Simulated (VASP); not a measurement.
Given:

```
CeO2
1.0
    0.00000     2.71741     2.71741
    2.71741     0.00000     2.71741
    2.71741     2.71741     0.00000
Ce O
1 2
Direct
  0.00000   0.00000   0.00000
  0.25000   0.25000   0.25000
  0.75000   0.75000   0.75000
```

Level of theory: r2SCAN meta-GGA, VASP's PBE PAW potentials (set 64) (plane waves; VASP 6.6.1). Settings: 600 eV cut-off, 10×10×10 Γ-centred mesh, Gaussian smearing of 0.050 eV, potentials Ce O.

Each row applies one change to this cell, which was relaxed at other settings and keeps the small stress of the first row; at a fixed cut-off the stress holds a Pulay part, so it need not integrate to ΔE exactly. Stress is in GPa, positive when the cell is compressed; gaps are those on the k-mesh, and 0.00 means metallic.

| change | ΔE (meV/atom) | σxx | σyy | σzz | largest shear component, with its sign (GPa) | largest force (eV/Å) | gap (eV) |
|---|---|---|---|---|---|---|---|
| none | 0.0 | 0.05 | 0.05 | 0.05 | 0.00 | 0.000 | 2.19 |
| biaxial strain of +0.5 % in the xy plane | 0.6 | -2.24 | -2.24 | -0.97 | 0.00 | 0.000 | 2.16 |
| biaxial strain of -0.5 % in the xy plane | 1.4 | 2.45 | 2.45 | 1.14 | 0.00 | 0.000 | 2.23 |
| biaxial strain of +1.0 % in the xy plane | 3.1 | -4.43 | -4.43 | -1.94 | 0.00 | 0.000 | 2.12 |
| biaxial strain of -1.0 % in the xy plane | 4.7 | 4.96 | 4.96 | 2.32 | 0.00 | 0.000 | 2.26 |
| biaxial strain of +1.5 % in the xy plane | 7.4 | -6.53 | -6.53 | -2.83 | 0.00 | 0.000 | 2.07 |
| biaxial strain of -1.5 % in the xy plane | 10.3 | 7.57 | 7.57 | 3.56 | 0.00 | 0.000 | 2.28 |
| biaxial strain of +2.0 % in the xy plane | 13.5 | -8.53 | -8.53 | -3.67 | 0.00 | 0.000 | 2.03 |
| biaxial strain of -2.0 % in the xy plane | 17.9 | 10.32 | 10.32 | 4.92 | 0.00 | 0.000 | 2.31 |
| biaxial strain of +2.5 % in the xy plane | 21.3 | -10.44 | -10.44 | -4.45 | 0.00 | 0.000 | 1.98 |
| biaxial strain of -2.5 % in the xy plane | 27.8 | 13.18 | 13.18 | 6.35 | 0.00 | 0.000 | 2.33 |
| biaxial strain of +3.0 % in the xy plane | 30.8 | -12.25 | -12.25 | -5.17 | 0.00 | 0.000 | 1.93 |

Failed runs are left out, and for metals the shear rows, which the mesh's noise covers.

The compound is CeO2 in the fluorite structure. The run is not spin-polarised, so no magnetic state was tried.
